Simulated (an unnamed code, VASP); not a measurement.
# Cross-check of TiSeS between VASP and the unnamed code

One calculation is typed for both programs; each brings its own data sets. How far apart do they land? The structure shown is the start of the unnamed-code relaxation below; VASP solves that cell, so the two are compared at the walk's first step.

Main program and level: unnamed code; plane waves, with VASP 6.6.1 beside it; PBEsol.

**1. Set-up**

The cell holds 3 atoms: 1 Ti, 1 S and 1 Se. Its edges and angles: a = 3.512 Å, b = 3.512 Å, c = 30.000 Å, α = 90.0°, β = 90.0°, γ = 120.0°. Vacuum lies along c.

**2. The unnamed code: relaxation, PBEsol**

The unnamed code runs on its PAW soft_1 files.

The two programs are compared at the cell with which this relaxation starts, whose forces are those of its first step.

File input.yaml:

```yaml
crystal:
  lattice:
    - [3.5122437427, 0.0, 0.0]
    - [-1.7561218714, 3.0416923054, 0.0]
    - [0.0, 0.0, 30.0]
  atoms:
    - { symbol: Ti, position: [0.0, 0.0, 0.3354017732] }
    - { symbol: S, position: [0.3333333333, 0.6666666667, 0.379055814] }
    - { symbol: Se, position: [0.6666666667, 0.3333333333, 0.2822090794] }
  periodic: [true, true, false]
kpoints:
  mp_grid: { grid: [15, 15, 1] }
hamiltonian:
  xc: pbesol
  pseudopotentials: { kind: paw, paw: { folder: soft_1 }, xc_functional: pbe }
scf:
  occupations: { method: methfessel_paxton, width: 0.2 }
output:
  forces: true
  stress: true
  eigenvalues: true
relax:
  adjacent_minimum: "off"
  f_tol: 0.001
  max_steps: 60
```

Launch:

```console
$ dft run input.yaml --threads 8 --pin off --max-ram 16384MiB --backend cpu --events-out ev --progress --plain --runs-dir out
```

Numbers of over 12 decimals in the logs are rounded to 6 here.

Output:

```text
Warning: output.stress: scf.convergence.dr2_threshold = 1e-9 eV (the default of a walk held to its f_tol) is looser than the 3e-10 eV advised for a printed stress (1e-10 eV for each atom of the cell: 3). What an SCF threshold leaves in a stress goes as its square root, and in the free energy as the threshold itself, and one threshold admits the most on a small cell: [figures from the program's tests cut] Every solve  [...]
Engine: dft, x86_64-unknown-linux-gnu
Pseudopotentials: kind: paw
Pseudopotential: Ti, paw, valence charge 12, recommended cutoff 420 eV (normal), soft_1/Ti.paw
Pseudopotential: S, paw, valence charge 6, recommended cutoff 420 eV (normal), soft_1/S.paw
Pseudopotential: Se, paw, valence charge 16, recommended cutoff 420 eV (normal), soft_1/Se.paw
Functional definition: PBEsol
  exchange = pbesol_x
  correlation = pbesol_c
Crystal: 3 atoms, lattice volume = 320.495 Å³
Basis set: ecut = 420 eV, 6227 PW (Γ), exchange–correlation on 48×48×432 points (8 copies of the dense FFT grid, shifted against one another)
Bands: 21, of which v1, the nominal top of the filled ones, is band 17 counted from 1 (16 counted from 0)
Symmetry: 6 space group operations
Space group: P3m1 (ITA 156), of the structure as read, at distance tolerance 6.8e-5 Å
k-points: 27 of 225 (time reversal used)
Non-local potential: Ti, projectors of the file, l = 0: 3, l = 1: 2, l = 2: 3, l = 3: 1
Non-local potential: S, projectors of the file, l = 0: 2, l = 1: 2, l = 2: 1
Non-local potential: Se, projectors of the file, l = 0: 2, l = 1: 2, l = 2: 3, l = 3: 1
PAW form: soft (Blöchl's): semilocal exchange-correlation on the pseudo side does not see the compensation charge
PAW frozen core: Ti, regenerated for the run's functional, and the local potential with it (the file was generated under x = pbe(κ = 0.804, μ = 0.219515), c = pbe(β = 0.066725))
PAW frozen core: S, regenerated for the run's functional, and the local potential with it (the file was generated under x = pbe(κ = 0.804, μ = 0.219515), c = pbe(β = 0.066725))
PAW frozen core: Se, regenerated for the run's functional, and the local potential with it (the file was generated under x = pbe(κ = 0.804, μ = 0.219515), c = pbe(β = 0.066725))
PAW one-centre angular grid: Ti, 590 points (default); XC on 64 Gauss nodes
PAW one-centre angular grid: S, 110 points (default); XC on 64 Gauss nodes
PAW one-centre angular grid: Se, 590 points (default); XC on 64 Gauss nodes
Initial density: superposition of atomic densities (neutral atoms: chi_scale 0, normalization atom)
Initial wavefunctions: pseudopotential atomic-orbital guess
Functional: x = pbesol(κ = 0.804, μ = 0.123457), c = pbesol(β = 0.046)
SCF iter   1: F=—  HF=-8787.420754 eV  |F-HF|=—  |Δ(HF+E_count)|=         —  Δρ=2.77e-2  dr2=3.10e0  ethr=3.10e-3  ⟨swp⟩=13.7  Hψ=4383  notcnv=0
preconditioner: auto → LDOS  [insulator: Δε(μ)=0.484 eV  Ē_g=7.517 eV  σ=0.200 eV  W_gap=0.85  n_scr=16 (ndim 8)  ℏωp=8.3 eV  f_vac=0.768  D(μ)=0.23/eV (n_scr^D=2)  ε∞_Penn≈2.2  β→1.0]
SCF iter   2: F=—  HF=-8791.305480 eV  |F-HF|=—  |Δ(HF+E_count)|=    3.88e0  S|Δr|=    0.00e0  Δρ=1.12e-1  dr2=6.57e1  ethr=3.10e-3  ⟨swp⟩=4.9  Hψ=1794  notcnv=0  recentre
SCF iter   3: F=—  HF=-8786.889474 eV  |F-HF|=—  |Δ(HF+E_count)|=    4.42e0  S|Δr|=    0.00e0  Δρ=1.71e-2  dr2=1.21e0  ethr=3.10e-3  ⟨swp⟩=4.4  Hψ=1860  notcnv=0
SCF iter   4: F=—  HF=-8786.690767 eV  |F-HF|=—  |Δ(HF+E_count)|=   1.99e-1  S|Δr|=    0.00e0  Δρ=4.99e-3  dr2=2.94e-1  ethr=3.10e-3  ⟨swp⟩=3.0  Hψ=1056  notcnv=0
SCF iter   5: F=—  HF=-8786.665551 eV  |F-HF|=—  |Δ(HF+E_count)|=   2.52e-2  S|Δr|=    0.00e0  Δρ=2.98e-3  dr2=6.60e-2  ethr=8.65e-4  ⟨swp⟩=2.9  Hψ=935  notcnv=0
SCF iter   6: F=—  HF=-8786.657232 eV  |F-HF|=—  |Δ(HF+E_count)|=   8.32e-3  S|Δr|=    0.00e0  Δρ=6.67e-4  dr2=2.93e-3  ethr=1.94e-4  ⟨swp⟩=2.4  Hψ=931  notcnv=0
SCF iter   7: F=—  HF=-8786.656776 eV  |F-HF|=—  |Δ(HF+E_count)|=   4.55e-4  S|Δr|=    0.00e0  Δρ=1.30e-4  dr2=2.67e-4  ethr=8.62e-6  ⟨swp⟩=3.3  Hψ=1068  notcnv=0
[...]
relax step   1: F+E_penalty+E_count = -8786.65683135 eV  Δ(F+E_penalty+E_count) = +0.000e0 eV  max|allowed force component| = 1.746e-1 eV/Å  Δτ_max = 0.0000 Å  (10 SCF iters, dr2 threshold 1.00e-7 eV, accepted)
[...]
relax step   2: F+E_penalty+E_count = -8786.65828807 eV  Δ(F+E_penalty+E_count) = -1.457e-3 eV  max|allowed force component| = 1.345e-1 eV/Å  Δτ_max = 0.0244 Å  (6 SCF iters, dr2 threshold 1.90e-6 eV, accepted)
[...]
relax step   3: F+E_penalty+E_count = -8786.65926289 eV  Δ(F+E_penalty+E_count) = -9.748e-4 eV  max|allowed force component| = 2.974e-2 eV/Å  Δτ_max = 0.0096 Å  (5 SCF iters, dr2 threshold 1.13e-6 eV, accepted)
[...]
relax step   4: F+E_penalty+E_count = -8786.65929658 eV  Δ(F+E_penalty+E_count) = -3.368e-5 eV  max|allowed force component| = 5.057e-3 eV/Å  Δτ_max = 0.0018 Å  (5 SCF iters, dr2 threshold 5.53e-8 eV, accepted)
[...]
relax step   5: F+E_penalty+E_count = -8786.65929773 eV  Δ(F+E_penalty+E_count) = -1.152e-6 eV  max|allowed force component| = 2.074e-4 eV/Å  Δτ_max = 0.0003 Å  (5 SCF iters, dr2 threshold 1.60e-9 eV, accepted)
[...]
relax step   6: F+E_penalty+E_count = -8786.65929773 eV  Δ(F+E_penalty+E_count) = -1.637e-11 eV  max|allowed force component| = 2.184e-4 eV/Å  Δτ_max = 0.0000 Å  (3 SCF iters, accepted)
SCF converged after 3 iterations
Stability not checked: this state was not tested for a lower state beside it, because cold or Methfessel-Paxton smearing, or corrected tetrahedra, fill the levels in a way that the test cannot read (fill_not_monotonic; see scf.lower_state_search)
Free energy (F): -8786.659298 eV
Harris-Foulkes:  -8786.659298 eV  (|F-HF|=4.84e-10)
Internal energy: -8786.663689 eV  (E = F + TS)
E sigma→0 (E₀):  -8786.660396 eV
Entropy (-TS):   0.004391 eV (1.464 meV/atom)
Fermi energy:    -5.475378 eV
--- Per-component energies (eV) ---
  E_band       = -1061.052963
  E_kinetic    = 494.461174
  E_local      = -63691.380460  (includes V_loc(G=0)·N_el)
  E_nonlocal   = -257.576782
  E_hartree    = 31540.629408
  E_xc         = -287.557308
  E_vxc        = -317.461591  (∫ρ·V_xc dr)
  E_paw        = -3694.573132  (= ΣΔE_a)
  E_vpaw       = -370.352444  (= ΣTr[D̂ρ^β])
  E_aug_tail   = -0.000449  (compensation charges beyond the density's cutoff)
  E_ewald      = 27108.124074
  E_core_change = 1.209786  (= ΣΔE_core)
  E_smearing   = 0.004391  (= −TS)
  E_closure    = 0.000000  (closes the sum)
  Σ components = -8786.659298   (vs F -8786.659298, Δ=0.00e0)
--- Forces (eV/Å), atoms counted from 1 ---
  atom   1  Ti    -0.00000000     0.00000000     0.00002606
  atom   2  S      0.00000000     0.00000000    -0.00021599
  atom   3  Se    -0.00000000    -0.00000000     0.00019711
  max |Σ_I F_I| component: 7.18e-6 eV/Å
--- 2D stress c σ (N/m, compression-positive) ---
       -2.296273       0.000000       0.000000
        0.000000      -2.296273       0.000000
        0.000000       0.000000       0.000000
  P = ½ c Tr σ = -2.2963 N/m
--- Band table (eV; the first three rows and the last of 27) ---
  k-point 0: bands = [... 13 lower, -8.4182, -6.9155, -5.2854, -5.2854, -5.1847, -5.1847, -4.4584, -1.9317]
  k-point 1: bands = [... 13 lower, -8.4026, -6.7928, -5.8666, -5.6665, -4.9983, -4.8177, -4.3211, -2.1837]
  k-point 2: bands = [... 13 lower, -8.3623, -6.7989, -6.5028, -6.0617, -5.0105, -4.4732, -4.1243, -2.6171]
  k-point 26: bands = [... 13 lower, -9.5499, -8.2036, -7.8997, -7.7950, -4.6235, -4.2107, -4.0153, -2.7013]
--- Relaxed structure (6 steps of the walk, 6 accepted, 0 SCFs on fresh bases) ---
  F+E_penalty+E_count = -8786.65929773 eV   max|allowed force component| = 2.184e-4 eV/Å
  cell:  # Å, volume = 320.4949 Å³
    - [3.512244, 2.8867550669844043e-11, 0.0]
    - [-1.756122, 3.041692, 0.0]
    - [0.0, 0.0, 30.0]
  atoms:
    - { symbol: Ti, position: [0, 0, 0.335455] }
    - { symbol: S, position: [0.333333, 0.666667, 0.378529] }
    - { symbol: Se, position: [0.666667, 0.333333, 0.282682] }
```

It took 11 s on 8 threads of Intel Xeon Platinum 8581C at 2.10GHz (Emerald Rapids), shared host; peak memory 0.91 GiB.

In the SCF lines HF is the Harris–Foulkes energy and dr2 the Hartree energy of the density residual, in eV; the loop may stop once dr2 is under the threshold and the program's other checks hold. Hψ counts applications of the Hamiltonian.

**3. VASP: single point, PBEsol, start cell, pair 1**

The same cell, functional, mesh and smearing now go to VASP, with its own data sets.

Lines of VASP's logs that name or quote its potential files are left out.

File INCAR:

```
SYSTEM = TiSeS
PREC = Accurate
ENCUT = 400
EDIFF = 1E-06
NELM = 120
ISMEAR = 1
SIGMA = 0.2
LREAL = .FALSE.
ALGO = Normal
GGA = PS
NBANDS = 18
LASPH = .TRUE.
LORBIT = 11
LWAVE = .FALSE.
LCHARG = .FALSE.
ISIF = 2
LDIPOL = .TRUE.
IDIPOL = 3
DIPOL = 0.5 0.5 0.332
LVHAR = .TRUE.
GGA_COMPAT = .FALSE.
NELMDL = -8
KPAR = 2
```

File POSCAR:

```
TiSeS
1.0
    3.5122437427      0.0000000000      0.0000000000
   -1.7561218714      3.0416923054      0.0000000000
    0.0000000000      0.0000000000     30.0000000000
Ti S Se
1 1 1
Direct
    0.0000000000      0.0000000000      0.3354017667
    0.3333333333      0.6666666667      0.3790558000
    0.6666666667      0.3333333333      0.2822090667
```

File KPOINTS:

```
Automatic mesh
0
Gamma
15 15 1
0 0 0
```

PAW data sets: Ti_sv, S and Se (PBE family, release 64).

Launch:

```console
$ mpirun -np 2 vasp_std
```

Output:

```text
[banner, memory and clock lines left out]
running    2 mpi-ranks, on    1 nodes
 distrk:  each k-point on    1 cores,    2 groups
 distr:  one band on    1 cores,    1 groups

 POSCAR found type information on POSCAR TiS Se
 POSCAR found :  3 types and       3 ions
|                                                                             |
|               ----> ADVICE to this user running VASP <----                  |
|                                                                             |
|     You enforced a specific xc type in the INCAR file but a different       |
|     [... a line on the potential file left out ...]
|     I HOPE YOU KNOW WHAT YOU ARE DOING!                                     |
|                                                                             |

 LDA part: xc-table for (Slater+PW92), standard interpolation
 POSCAR, INCAR and KPOINTS ok, starting setup
 FFT: planning ... GRIDC
 FFT: planning ... GRID_SOFT
 FFT: planning ... GRID
 WAVECAR not read
 entering main loop
       N       E                     dE             d eps       ncg     rms          rms(c)
DAV:   1     0.157778674701E+03    0.15778E+03   -0.96215E+03  1204   0.817E+02
DAV:   2     0.129842089208E+01   -0.15648E+03   -0.15214E+03  1308   0.227E+02
DAV:   3    -0.227587020578E+02   -0.24057E+02   -0.23968E+02  1692   0.814E+01
DAV:   4    -0.237412958472E+02   -0.98259E+00   -0.98077E+00  1360   0.160E+01
DAV:   5    -0.238096073551E+02   -0.68312E-01   -0.68302E-01  1538   0.342E+00
DAV:   6    -0.238102595617E+02   -0.65221E-03   -0.65215E-03  1390   0.429E-01
DAV:   7    -0.238102857032E+02   -0.26142E-04   -0.26141E-04  1542   0.676E-02
DAV:   8    -0.238102859008E+02   -0.19755E-06   -0.19713E-06  1384   0.732E-03    0.134E+01
DAV:   9    -0.215146128302E+02    0.22957E+01   -0.33117E+01  1220   0.456E+01    0.110E+01
DAV:  10    -0.207397322151E+02    0.77488E+00   -0.24299E+01  1332   0.346E+01    0.593E+00
DAV:  11    -0.202645770948E+02    0.47516E+00   -0.45726E+00  1058   0.167E+01    0.236E+00
DAV:  12    -0.202055811752E+02    0.58996E-01   -0.32148E-01  1102   0.447E+00    0.834E-01
DAV:  13    -0.202007350445E+02    0.48461E-02   -0.21954E-02  1230   0.104E+00    0.472E-01
DAV:  14    -0.201999398315E+02    0.79521E-03   -0.39321E-03  1182   0.411E-01    0.287E-01
[...]
DAV:  23    -0.201990207382E+02   -0.41178E-04   -0.14670E-06   998   0.442E-03    0.284E-03
DAV:  24    -0.201990494070E+02   -0.28669E-04   -0.22743E-06  1080   0.731E-03    0.290E-03
DAV:  25    -0.201990615260E+02   -0.12119E-04   -0.13261E-06   894   0.828E-03    0.191E-03
DAV:  26    -0.201990668551E+02   -0.53291E-05   -0.23062E-07   844   0.332E-03    0.176E-03
DAV:  27    -0.201990711835E+02   -0.43284E-05   -0.19629E-07   814   0.159E-03    0.572E-04
DAV:  28    -0.201990728448E+02   -0.16613E-05   -0.86101E-08   786   0.145E-03    0.861E-04
DAV:  29    -0.201990739978E+02   -0.11529E-05   -0.34260E-08   664   0.103E-03    0.288E-04
DAV:  30    -0.201990745873E+02   -0.58953E-06   -0.18645E-08   702   0.481E-04
   1 F= -.20199075E+02 E0= -.20200393E+02  d E =0.395421E-02
```

Hardware: 2 MPI ranks of AMD EPYC 7R43 (Zen 3), shared host.

OUTCAR, selected parts (step 3):

```text
ion  position               nearest neighbor table
   1  0.000  0.000  0.335-   2 2.41   2 2.41   2 2.41   3 2.58   3 2.58   3 2.58
   2  0.333  0.667  0.379-   1 2.41   1 2.41   1 2.41
   3  0.667  0.333  0.282-   1 2.58   1 2.58   1 2.58

  LATTYP: Found a hexagonal cell.
 ALAT       =     3.5122437427
 C/A-ratio  =     8.5415484225

 Subroutine GETGRP returns: Found  6 space group operations
 (whereof  6 operations were pure point group operations)

The static configuration has the point symmetry C_3v.

 Found     27 irreducible k-points:

   k-points           NKPTS =     27   k-points in BZ     NKDIM =     27   number of bands    NBANDS=     18

   dimension x,y,z NGX =    24 NGY =   24 NGZ =  196
   dimension x,y,z NGXF=    48 NGYF=   48 NGZF=  392

   ENCUT  =  400.0 eV  29.40 Ry    5.42 a.u.   5.73  5.73 48.92*2*pi/ulx,y,z

   NELECT =      24.0000    total number of electrons

 k-points in reciprocal lattice and weights: Automatic mesh
   0.00000000  0.00000000  0.00000000       0.004
   0.06666667  0.00000000  0.00000000       0.027
   0.13333333  0.00000000  0.00000000       0.027
   0.20000000  0.00000000  0.00000000       0.027
   0.26666667  0.00000000  0.00000000       0.027
   0.33333333  0.00000000  0.00000000       0.027
   0.40000000  0.00000000  0.00000000       0.027
   0.46666667  0.00000000  0.00000000       0.027
   0.06666667  0.06666667  0.00000000       0.027
[...]
0.33333333  0.26666667  0.00000000       0.053
   0.33333333  0.33333333  0.00000000       0.009

 dipolmoment           0.000000      0.000000     -0.000629 electrons x Angstroem

 average (electrostatic) potential at core
       1 -85.0840       2 -94.8278       3 -61.1679

 E-fermi :  -3.4731

 k-point     1 :       0.0000    0.0000    0.0000
  band No.  band energies     occupation
    ...
      6     -16.0018      2.00000
      7      -8.0576      2.00000
      8      -6.3195      2.00000
      9      -6.3195      2.00000
     10      -4.9126      2.00000
     11      -3.2481     -0.06744
     12      -3.2481     -0.06744
     13      -3.1554     -0.04717
     14      -3.1554     -0.04717
     15      -2.4772     -0.00000
    ...

 k-point     2 :       0.0667    0.0000    0.0000
  band No.  band energies     occupation
    ...
      8      -6.4783      2.00000
      9      -6.3048      2.00000
     10      -4.7883      2.00000
     11      -3.8294      2.03032
     12      -3.6277      1.96545
     13      -2.9745     -0.00239
     14      -2.7904     -0.00002
     15      -2.3349     -0.00000
     16      -0.2109     -0.00000
     17      -0.0150     -0.00000
    ...

 k-point     3 :       0.1333    0.0000    0.0000
  band No.  band energies     occupation
    ...
      8      -6.8151      2.00000
      9      -6.2671      2.00000
     10      -4.7689      2.00000
     11      -4.4909      2.00000
     12      -4.0184      2.00079
     13      -2.9929     -0.00356
     14      -2.4517     -0.00000
     15      -2.1349     -0.00000
     16      -0.6373     -0.00000
     17      -0.1267     -0.00000
    ...

  Total       -1.7984724     -1.7984724     -0.4736750      0.0000000     -0.0000000      0.0000000
  in kB       -8.9906933     -8.9906933     -2.3679354      0.0000000     -0.0000000      0.0000000
  external PRESSURE =      -6.7831074 kB  Pullay stress =       0.0000000 kB

  energy-cutoff  :      400.00
  volume of cell :      320.49
      direct lattice vectors                 reciprocal lattice vectors
     3.512243743  0.000000000  0.000000000     0.284718281  0.164382176  0.000000000
    -1.756121871  3.041692305  0.000000000     0.000000000  0.328764352  0.000000000
     0.000000000  0.000000000 30.000000000     0.000000000  0.000000000  0.033333333

 POSITION                                       TOTAL-FORCE (eV/Angst)
 -----------------------------------------------------------------------------------
      0.00000      0.00000     10.06205         0.000000      0.000000      0.027924
     -0.00000      2.02779     11.37167        -0.000000      0.000000     -0.147303
      1.75612      1.01390      8.46627         0.000000     -0.000000      0.119379
 -----------------------------------------------------------------------------------
    total drift:                               -0.000000     -0.000000     -0.000000

  FREE ENERGIE OF THE ION-ELECTRON SYSTEM (eV)
  ---------------------------------------------------
  free  energy   TOTEN  =       -20.1990745873 eV

  energy  without entropy=      -20.2030287995  energy(sigma->0) =      -20.20039266

 vacuum level on the upper side and lower side of the slab         2.018         2.028

 total charge
# of ion       s       p       d       tot
------------------------------------------
    1        2.184   6.174   1.808  10.166
    2        1.344   2.370   0.000   3.714
    3        1.475   2.331   0.031   3.838
--------------------------------------------------
tot          5.004  10.875   1.839  17.718

[... 3 further parts left out ...]
```

This run has no spin polarisation, so a moment on Ti, if there is one, isn't seen.

**4. Side by side**

Known differences besides the potentials themselves: the unnamed code cuts the interaction across the vacuum, VASP repeats the sheet with a dipole correction (LDIPOL); the data sets hold 34 valence electrons in the unnamed code (on its PAW soft_1 files) and 24 in VASP; the cutoff is 420 eV in the unnamed code and 400 eV in VASP; the unnamed code makes its cores anew for this functional, VASP keeps those of its PBE data sets. Total energies have different zeros and are not compared.

Forces (eV/Å; atoms numbered as in POSCAR):

```
atom       unnamed x, y, z          VASP x, y, z
 Ti1   0.000, 0.000, 0.026   0.000, 0.000, 0.028
  S2  0.000, 0.000, -0.175  0.000, 0.000, -0.147
 Se3   0.000, 0.000, 0.149   0.000, 0.000, 0.119
```

The forces differ by 13 meV/Å r.m.s., which is 20.9 % of the r.m.s. force of 0.064 eV/Å (both taken over all components). Where the cell holds vacuum, a pressure given here is an average over it and none of the material.

**5. Further runs**

Further runs change the set-up of one program: the unnamed code's method, potentials or start, or VASP's data sets, cutoff or form of LDA. The table gives that difference for each run.

```
                                                              run  r.m.s. force difference (meV/Å)
                                                         as above                               13
VASP with the data sets Ti, S and Se_sv_GW and a cutoff of 620 eV                               21
```

[end of part 1 of 2]

[Lines on the potential files, build, host, timing and source positions are cut from VASP's logs without a mark.]

[Logs are printed without paths, hosts, clocks, repeated set-up lines and the standing remarks that a program may print on its own settings, such as how far it seeks lower states.]

[Hosts, paths, dates, database ids (printed as entryN), source tags and the programs' standing remarks are cut or masked in the printed files.]

[VASP runs that did not converge can be left out without a line of their own.]
